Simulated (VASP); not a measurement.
Data:

```
CELL_PARAMETERS angstrom
      4.21751     0.00000     0.00000
      0.00000     5.96446     0.00000
      0.00000     0.00000    27.76519
ATOMIC_POSITIONS crystal
  Ca 0.00000 0.00000 0.31790
  Ca 0.50000 0.50000 0.38066
  Ca 0.00000 0.00000 0.46483
  Ca 0.50000 0.50000 0.53517
  Ca 0.00000 0.00000 0.61934
  Ca 0.50000 0.50000 0.68210
  Se 0.50000 0.00000 0.38642
  Se 0.00000 0.50000 0.30810
  Se 0.50000 0.00000 0.53892
  Se 0.00000 0.50000 0.46108
  Se 0.50000 0.00000 0.69190
  Se 0.00000 0.50000 0.61358
```

All values below come from PBE GGA, VASP's PBE PAW potentials (set 64) (plane waves; VASP). Run with PREC = Normal, 400 eV cut-off, 5×4×1 Γ-centred mesh, Gaussian smearing of 0.050 eV, potentials Ca_sv Se.

Problem. What does the run give for the energy per atom (σ→0)?

Solution. 
```json
{
 "energy per atom (σ→0)": "-4.540 eV/atom"
}
```

The absolute energy has meaning only against runs of the same code, potentials and settings.

The cell is a thin slab with vacuum, built from CaSe (rock salt): (110) face.
